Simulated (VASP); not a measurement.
# PbSeS in VASP: further runs

The runs below take PbSeS through single point, with PBE+D3(BJ).

All numbers are computed with VASP 6.6.1; they aren't measurements. Logs are shortened: lines on timing, memory, paths and dates and some standing lists are left out, and cuts for length are marked.

**1. The structure**

The cell holds a slab with vacuum, 3 atoms: a = 3.514 Å, b = 3.514 Å, c = 32.000 Å, α = 90.00°, β = 90.00°, γ = 120.00°.

The cell was built by a generator and needn't be a form met in nature.

**2. Single point, PBE+D3(BJ)**

INCAR

```
SYSTEM = PbSeS
PREC = Accurate
ENCUT = 520
EDIFF = 1E-6
ISMEAR = 0
SIGMA = 0.1
LREAL = .FALSE.
LASPH = .TRUE.
NELM = 100
ALGO = Fast
ISIF = 2
LWAVE = .FALSE.
LCHARG = .TRUE.
LDIPOL = .TRUE.
IDIPOL = 3
DIPOL = 0.5 0.5 0.500
GGA = PE
IVDW = 12
LELF = .TRUE.
LVHAR = .TRUE.
LVACPOTAV = .TRUE.
NBANDS = 20
```

KPOINTS

```
Automatic mesh
0
G
  6 6 1
  0 0 0
```

POSCAR

```
PbSeS
1.0
    3.5135001600      0.0000000000      0.0000000000
   -1.7567500800      3.0427803948      0.0000000000
    0.0000000000      0.0000000000     32.0000000000
Pb S Se
1 1 1
Direct
    0.0000000000      0.0000000000      0.5000000000
    0.3333333333      0.6666666667      0.5465627191
    0.6666666667      0.3333333333      0.4534372809
```

Potentials or basis: VASP PAW PBE potentials, release 64 (Pb_d, S, Se).

Started as:

```
cat potpaw_PBE.64/Pb_d/POTCAR potpaw_PBE.64/S/POTCAR potpaw_PBE.64/Se/POTCAR > POTCAR
mpirun -np 1 vasp_std > vasp.out
```

OUTCAR:

```text
SYSTEM = PbSeS
   PREC = Accurate
   ENCUT = 520
   EDIFF = 1E-6
   ISMEAR = 0
   LREAL = .FALSE.
   LASPH = .TRUE.
   NELM = 100
   ISIF = 2
   GGA = PE
   IVDW = 12
 IVDW          = 12

 ion  position               nearest neighbor table
   1  0.000  0.000  0.500-   2 2.52   3 2.52   3 2.52   2 2.52   3 2.52   2 2.52
   2  0.333  0.667  0.547-   1 2.52   1 2.52   1 2.52
   3  0.667  0.333  0.453-   1 2.52   1 2.52   1 2.52

  LATTYP: Found a hexagonal cell.
 ALAT       =     3.5135001600
 C/A-ratio  =     9.1077269227

  Lattice vectors:

 A1 = (   3.5135001600,   0.0000000000,   0.0000000000)
 A2 = (  -1.7567500800,   3.0427803948,   0.0000000000)
 A3 = (   0.0000000000,   0.0000000000,  32.0000000000)

Analysis of symmetry for initial positions (statically):
=====================================================================
 Subroutine PRICEL returns:
 Original cell was already a primitive cell.

 Routine SETGRP: Setting up the symmetry group for a
 hexagonal supercell.

 Subroutine GETGRP returns: Found  6 space group operations
 (whereof  6 operations were pure point group operations)
 out of a pool of 24 trial point group operations.

The static configuration has the point symmetry C_3v.

Analysis of symmetry for dynamics (positions and initial velocities):
=====================================================================
 Subroutine PRICEL returns:
 Original cell was already a primitive cell.

 Routine SETGRP: Setting up the symmetry group for a
 hexagonal supercell.

 Subroutine GETGRP returns: Found  6 space group operations
 (whereof  6 operations were pure point group operations)
 out of a pool of 24 trial point group operations.

The dynamic configuration has the point symmetry C_3v.

 Subroutine INISYM returns: Found  6 space group operations
 (whereof  6 operations are pure point group operations),
 and found     1 'primitive' translations

----------------------------------------------------------------------------------------

                                     Primitive cell

  volume of cell :     342.1059

  direct lattice vectors                    reciprocal lattice vectors
     3.513500160  0.000000000  0.000000000     0.284616466  0.164323393  0.000000000
    -1.756750080  3.042780395  0.000000000     0.000000000  0.328646787  0.000000000
     0.000000000  0.000000000 32.000000000     0.000000000  0.000000000  0.031250000

  length of vectors
     3.513500160  3.513500160 32.000000000     0.328646787  0.328646787  0.031250000

  position of ions in fractional coordinates (direct lattice)
     0.000000000  0.000000000  0.500000000
     0.333333333  0.666666667  0.546562719
     0.666666667  0.333333333  0.453437281

  ion indices of the primitive-cell ions
   primitive index   ion index
                 1           1
                 2           2
                 3           3

----------------------------------------------------------------------------------------

 KPOINTS: Automatic mesh

Automatic generation of k-mesh.
 Grid dimensions read from file:
 generate k-points for:    6    6    1

 Generating k-lattice:

  Cartesian coordinates                     Fractional coordinates (reciprocal lattice)
     0.047436078  0.027387232  0.000000000     0.166666667 -0.000000000  0.000000000
     0.000000000  0.054774464  0.000000000     0.000000000  0.166666667  0.000000000
     0.000000000  0.000000000  0.031250000     0.000000000  0.000000000  1.000000000

  Length of vectors
     0.054774464  0.054774464  0.031250000

  Shift w.r.t. Gamma in fractional coordinates (k-lattice)
     0.000000000  0.000000000  0.000000000

 Subroutine IBZKPT returns following result:
 ===========================================

 Found      7 irreducible k-points:

 Following reciprocal coordinates:
            Coordinates               Weight
  0.000000  0.000000  0.000000      1.000000
  0.166667 -0.000000  0.000000      6.000000
  0.333333  0.000000  0.000000      6.000000
  0.500000  0.000000  0.000000      3.000000
  0.166667  0.166667  0.000000      6.000000
  0.333333  0.166667  0.000000     12.000000
  0.333333  0.333333  0.000000      2.000000
   k-points           NKPTS =      7   k-points in BZ     NKDIM =      7   number of bands    NBANDS=     20
   number of dos      NEDOS =    301   number of ions     NIONS =      3
   total plane-waves  NPLWV = 188160
   dimension x,y,z NGX =    28 NGY =   28 NGZ =  240
   dimension x,y,z NGXF=    56 NGYF=   56 NGZF=  480
   ions per type =               1   1   1
   NGX,Y,Z   is equivalent  to a cutoff of  13.25, 13.25, 12.47 a.u.
   NGXF,Y,Z  is equivalent  to a cutoff of  26.50, 26.50, 24.94 a.u.
 SYSTEM =  PbSeS
   PREC   = accura    normal or accurate (medium, high low for compatibility)
   ISTART =      0    job   : 0-new  1-cont  2-samecut
   ICHARG =      2    charge: 1-file 2-atom 10-const
   ISPIN  =      1    spin polarized calculation?
   LNONCOLLINEAR =      F non collinear calculations
   LSORBIT =      F    spin-orbit coupling
   LASPH  =      T    aspherical Exc in radial PAW
   ENCUT  =  520.0 eV  38.22 Ry    6.18 a.u.   6.53  6.53 59.50*2*pi/ulx,y,z
   NELM   =    100;   NELMIN=  2; NELMDL= -5     # of ELM steps
   EDIFF  = 0.1E-05   stopping-criterion for ELM
   LREAL  =      F    real-space projection
   EDIFFG = 0.1E-04   stopping-criterion for IOM
   NSW    =      0    number of steps for IOM
   IBRION =     -1    ionic relax: 0-MD 1-quasi-New 2-CG
   NFREE  =      0    steps in history (QN), initial steepest desc. (CG)
   ISIF   =      2    stress and relaxation
   ISYM   =      2    0-nonsym 1-usesym 2-fastsym
   POTIM  = 0.5000    time-step for ionic-motion
   TEBEG  =    0.0;   TEEND  =   0.0 temperature during run
   PSTRESS=    0.0 pullay stress
   NELECT =      26.0000    total number of electrons
   NUPDOWN=      -1.0000    fix difference up-down
   EMIN   =  10.00;   EMAX   =-10.00  energy-range for DOS
   EFERMI =   0.00;   METHOD = LEGACY
   ISMEAR =     0;   SIGMA  =   0.10  broadening in eV -4-tet -1-fermi 0-gaus
   EFERMI_NEDOS =   21; number of points for ismear=-14 and -15
   IALGO  =     68    algorithm
   IMIX   =      4    mixing-type and parameters
     AMIX     =   0.40;   BMIX     =  1.00
     AMIX_MAG =   1.60;   BMIX_MAG =  1.00
  volume/ion in A,a.u.               =     114.04       769.55
  Fermi-wavevector in a.u.,A,eV,Ry     =   0.693446  1.310422  6.542591  0.480867
  Thomas-Fermi vector in A             =   1.775661
   LORBIT       =      0    0 simple, 1 ext, 2 COOP (PROOUT), +10 PAW based schemes
   GGA     = PE    functional components
   LHFCALC =     F    Hartree Fock is set to
   AEXX    =    0.0000 exact exchange contribution
   IVDW    =    12    specifies the selected vdW correction
   LEPSILON=     F    determine dielectric tensor
   LRPA    =     F    only Hartree local field effects (RPA)
 non-spin polarized calculation
 RMM-DIIS sequential band-by-band and
 Gauss-broadening in eV      SIGMA  =   0.10
  energy-cutoff  :      520.00
  volume of cell :      342.11
 maximum number of plane-waves:      9311
 NGX is ok and might be reduce to    28
   NGX = 13   NGY = 13   NGZ =119

 number of electron      26.0000006 magnetization

 dipolmoment           0.000000      0.000000      0.038703 electrons x Angstroem

 Free energy of the ion-electron system (eV)
  ---------------------------------------------------
  ext. energy  EPLUGINS =         0.00000000
  ---------------------------------------------------
  free energy    TOTEN  =        -9.37244060 eV

  energy without entropy =       -9.37242409  energy(sigma->0) =       -9.37243234

 E-fermi :  -3.1910     XC(G=0):  -2.2635

 val. band max:       -3.4349891517   @ k =   0.0000   0.0000   0.0000
 cond. band min:      -2.9393609201   @ k =   0.5000   0.0000   0.0000
 fundamental gap:      0.4956282316
 Fermi energy:        -3.1909846582

 k-point     1 :       0.0000    0.0000    0.0000
  band No.  band energies     occupation
      1     -20.7202      2.00000
      2     -20.7202      2.00000
      3     -20.6234      2.00000
      4     -20.4393      2.00000
      5     -20.4393      2.00000
      6     -19.2879      2.00000
[... 12 lines left out ...]
     19       2.1111      0.00000
     20       2.2127      0.00000

 k-point     2 :       0.1667   -0.0000    0.0000
  band No.  band energies     occupation
      1     -20.8714      2.00000
      2     -20.6641      2.00000
      3     -20.5504      2.00000
      4     -20.4942      2.00000
      5     -20.4349      2.00000
      6     -18.8882      2.00000
[... 12 lines left out ...]
     19       2.7816      0.00000
     20       2.8999      0.00000

 k-point     3 :       0.3333    0.0000    0.0000
  band No.  band energies     occupation
      1     -21.1577      2.00000
      2     -20.6032      2.00000
      3     -20.5984      2.00000
      4     -20.3972      2.00000
      5     -20.3689      2.00000
      6     -17.7052      2.00000
[... 12 lines left out ...]
     19       3.4269      0.00000
     20       3.9182      0.00000

 k-point     4 :       0.5000    0.0000    0.0000
  band No.  band energies     occupation
      1     -21.2849      2.00000
      2     -20.6326      2.00000
      3     -20.5992      2.00000
      4     -20.3440      2.00000
      5     -20.3063      2.00000
      6     -16.5121      2.00000
[... 12 lines left out ...]
     19       5.0921      0.00000
     20       5.3622      0.00000

 k-point     5 :       0.1667    0.1667    0.0000
  band No.  band energies     occupation
      1     -21.0320      2.00000
      2     -20.6890      2.00000
      3     -20.5415      2.00000
      4     -20.4766      2.00000
      5     -20.3776      2.00000
      6     -18.0656      2.00000
[... 12 lines left out ...]
     19       3.5839      0.00000
     20       3.7147      0.00000

 k-point     6 :       0.3333    0.1667    0.0000
  band No.  band energies     occupation
      1     -21.1743      2.00000
      2     -20.7237      2.00000
      3     -20.5732      2.00000
      4     -20.4001      2.00000
      5     -20.3345      2.00000
      6     -16.6216      2.00000
[... 12 lines left out ...]
     19       4.5347      0.00000
     20       5.1804      0.00000

 k-point     7 :       0.3333    0.3333    0.0000
  band No.  band energies     occupation
      1     -21.0486      2.00000
      2     -20.9202      2.00000
      3     -20.4721      2.00000
      4     -20.4615      2.00000
      5     -20.3578      2.00000
      6     -15.6023      2.00000
[... 12 lines left out ...]
     19       5.5653      0.00000
     20       5.6123      0.00000

------------------------ aborting loop because EDIFF is reached ----------------------------------------

 Edisp (eV)   -0.88685

 E8    (eV) :    -0.4129

  FORCE on cell =-STRESS in cart. coord.  units (eV):
  Direction    XX          YY          ZZ          XY          YZ          ZX
  --------------------------------------------------------------------------------------
  -------------------------------------------------------------------------------------
  Total      12.34859    12.34859    10.30957     0.00000     0.00000     0.00000
  in kB      57.83190    57.83190    48.28259     0.00000     0.00000     0.00000
  external pressure =       54.65 kB  Pullay stress =        0.00 kB

 VOLUME and BASIS-vectors are now :
 -----------------------------------------------------------------------------
  energy-cutoff  :      520.00
  volume of cell :      342.11
      direct lattice vectors                 reciprocal lattice vectors
     3.513500160  0.000000000  0.000000000     0.284616466  0.164323393  0.000000000
    -1.756750080  3.042780395  0.000000000     0.000000000  0.328646787  0.000000000
     0.000000000  0.000000000 32.000000000     0.000000000  0.000000000  0.031250000

 POSITION                                       TOTAL-FORCE (eV/Angst)
 -----------------------------------------------------------------------------------
      0.00000      0.00000     16.00000        -0.000000      0.000000      2.207745
     -0.00000      2.02852     17.49001         0.000000      0.000000      2.363264
      1.75675      1.01426     14.50999        -0.000000     -0.000000     -4.571009
 -----------------------------------------------------------------------------------
    total drift:                               -0.000000      0.000000     -0.000248

  FREE ENERGIE OF THE ION-ELECTRON SYSTEM (eV)
  ---------------------------------------------------
  free  energy   TOTEN  =       -10.2592953845 eV

  energy  without entropy=      -10.2592788725  energy(sigma->0) =      -10.25928713

 vacuum level on the upper side and lower side of the slab         2.581         1.926
```

Wall time 52 s (1 thread of Intel Xeon 6975P-C (Granite Rapids), shared host); peak memory 0.48 GiB.

What came out:

* Free energy: -10.2593 eV
* Largest force: 4.571 eV/Å
* Band gap on the k mesh: 0.50 eV, indirect (least direct gap 0.96 eV)
* Dispersion energy per atom: -0.296 eV
* Ionisation potential of the upper face: 6.02 eV

Forces in eV/Å, atoms in the order of the input:
```
Pb   0.000  0.000  2.208
S    0.000  0.000  2.363
Se   0.000  0.000 -4.571
```

Caveat: spin-orbit coupling is left out, which as a rule narrows the gap of such compounds by several tenths of an eV.

**3. Single point, PBE+D3(BJ)**

INCAR

```
PREC = Accurate ; ENCUT = 520
EDIFF = 1E-6 ; ISMEAR = 0
SIGMA = 0.1 ; LREAL = False
LASPH = True ; NELM = 100
ALGO = Normal ; ISIF = 2
LWAVE = False ; LCHARG = False
LDIPOL = True ; IDIPOL = 3
DIPOL = 0.5 0.5 0.500 ; GGA = PE
IVDW = 12 ; NBANDS = 20
```

KPOINTS

```
regular mesh
0
Gamma
  6 6 1
```

POSCAR is that of step 2.

Potentials or basis: VASP PAW PBE potentials, release 64 (Pb_d, S, Se).

Started as:

```
cat potpaw_PBE.64/Pb_d/POTCAR potpaw_PBE.64/S/POTCAR potpaw_PBE.64/Se/POTCAR > POTCAR
mpirun -np 1 vasp_std > vasp.out
```

OUTCAR:

```text
PREC = Accurate
   ENCUT = 520
   EDIFF = 1E-6
   ISMEAR = 0
   LREAL = False
   LASPH = True
   NELM = 100
   ISIF = 2
   GGA = PE
   IVDW = 12
 IVDW          = 12

 ion  position               nearest neighbor table
   1  0.000  0.000  0.500-   2 2.52   3 2.52   3 2.52   2 2.52   3 2.52   2 2.52
   2  0.333  0.667  0.547-   1 2.52   1 2.52   1 2.52
   3  0.667  0.333  0.453-   1 2.52   1 2.52   1 2.52

  LATTYP: Found a hexagonal cell.
 ALAT       =     3.5135001600
 C/A-ratio  =     9.1077269227

  Lattice vectors:

 A1 = (   3.5135001600,   0.0000000000,   0.0000000000)
 A2 = (  -1.7567500800,   3.0427803948,   0.0000000000)
 A3 = (   0.0000000000,   0.0000000000,  32.0000000000)

Analysis of symmetry for initial positions (statically):
=====================================================================
 Subroutine PRICEL returns:
 Original cell was already a primitive cell.

 Routine SETGRP: Setting up the symmetry group for a
 hexagonal supercell.

 Subroutine GETGRP returns: Found  6 space group operations
 (whereof  6 operations were pure point group operations)
 out of a pool of 24 trial point group operations.

The static configuration has the point symmetry C_3v.

[... 152 lines left out ...]
 fundamental gap:      0.4956282406
 Fermi energy:        -3.1910499282

 k-point     1 :       0.0000    0.0000    0.0000
  band No.  band energies     occupation
      1     -20.7203      2.00000
      2     -20.7203      2.00000
      3     -20.6235      2.00000
      4     -20.4393      2.00000
      5     -20.4393      2.00000
      6     -19.2879      2.00000
[... 150 lines left out ...]
     19       5.5651      0.00000
     20       5.5725      0.00000

------------------------ aborting loop because EDIFF is reached ----------------------------------------

 vacuum level on the upper side and lower side of the slab       (xc-potential included)         0.316        -0.328

 Edisp (eV)   -0.88685

 E8    (eV) :    -0.4129

  FORCE on cell =-STRESS in cart. coord.  units (eV):
  Direction    XX          YY          ZZ          XY          YZ          ZX
  --------------------------------------------------------------------------------------
  -------------------------------------------------------------------------------------
  Total      12.34822    12.34822    10.30915    -0.00000     0.00000     0.00000
  in kB      57.83014    57.83014    48.28062    -0.00000     0.00000     0.00000
  external pressure =       54.65 kB  Pullay stress =        0.00 kB

 VOLUME and BASIS-vectors are now :
 -----------------------------------------------------------------------------
  energy-cutoff  :      520.00
  volume of cell :      342.11
      direct lattice vectors                 reciprocal lattice vectors
     3.513500160  0.000000000  0.000000000     0.284616466  0.164323393  0.000000000
    -1.756750080  3.042780395  0.000000000     0.000000000  0.328646787  0.000000000
     0.000000000  0.000000000 32.000000000     0.000000000  0.000000000  0.031250000

 POSITION                                       TOTAL-FORCE (eV/Angst)
 -----------------------------------------------------------------------------------
      0.00000      0.00000     16.00000         0.000000      0.000000      2.207644
     -0.00000      2.02852     17.49001        -0.000000      0.000000      2.363363
      1.75675      1.01426     14.50999         0.000000     -0.000000     -4.571007
 -----------------------------------------------------------------------------------
    total drift:                               -0.000000      0.000000     -0.000238

  FREE ENERGIE OF THE ION-ELECTRON SYSTEM (eV)
  ---------------------------------------------------
  free  energy   TOTEN  =       -10.2592952166 eV

  energy  without entropy=      -10.2592787046  energy(sigma->0) =      -10.25928696

 vacuum level on the upper side and lower side of the slab         2.575         1.920
```

OSZICAR:

```text
N       E                     dE             d eps       ncg     rms          rms(c)
DAV:   1     0.243169642380E+03    0.24317E+03   -0.96085E+03   312   0.949E+02
DAV:   2     0.162152637373E+02   -0.22695E+03   -0.22155E+03   376   0.253E+02
DAV:   3    -0.905362439454E+01   -0.25269E+02   -0.25169E+02   368   0.104E+02
[... 14 lines left out ...]
DAV:  18    -0.937242496498E+01   -0.17784E-04   -0.40813E-07   304   0.386E-03    0.184E-03
DAV:  19    -0.937243443235E+01   -0.94674E-05   -0.17514E-07   312   0.166E-03    0.227E-03
DAV:  20    -0.937243739445E+01   -0.29621E-05   -0.35494E-08   308   0.882E-04    0.140E-03
DAV:  21    -0.937243972285E+01   -0.23284E-05   -0.54955E-08   292   0.157E-03    0.368E-04
DAV:  22    -0.937244043090E+01   -0.70805E-06   -0.78066E-09   296   0.409E-04
   1 F= -.10259295E+02 E0= -.10259287E+02  d E =-.165120E-04
```

stdout:

```text
POSCAR found type information on POSCAR PbS Se
 POSCAR found :  3 types and       3 ions
 scaLAPACK will be used
 LDA part: xc-table for (Slater+PW92), standard interpolation
 POSCAR, INCAR and KPOINTS ok, starting setup
 FFT: planning ... GRIDC
 FFT: planning ... GRID_SOFT
 FFT: planning ... GRID
 WAVECAR not read
 entering main loop
```

Run time: 45 s. Hardware: 1 thread of Intel Xeon 6975P-C (Granite Rapids), shared host; peak memory 0.47 GiB.

Results:

* Free energy: -10.2593 eV
* Largest force: 4.571 eV/Å
* Band gap on the k mesh: 0.50 eV, indirect (least direct gap 0.96 eV)
* Dispersion energy per atom: -0.296 eV

Forces on the atoms (eV/Å):
```
Pb   0.000  0.000  2.208
S    0.000  0.000  2.363
Se   0.000  0.000 -4.571
```

Levels at points of the mesh, in eV from the valence-band top:
| k point | band 10 | band 11 | band 12 | band 13 | band 14 | band 15 | band 16 | band 17 |
| --- | --- | --- | --- | --- | --- | --- | --- | --- |
| (0.00, 0.00, 0.00) | -0.99 | -0.99 | 0.00 | 0.00 | 1.99 | 3.48 | 5.02 | 5.41 |
| (0.50, 0.00, 0.00) | -3.21 | -3.11 | -1.12 | -0.47 | 0.50 | 4.06 | 5.45 | 5.79 |

Caveat: spin-orbit coupling is left out, which as a rule narrows the gap of such compounds by several tenths of an eV.
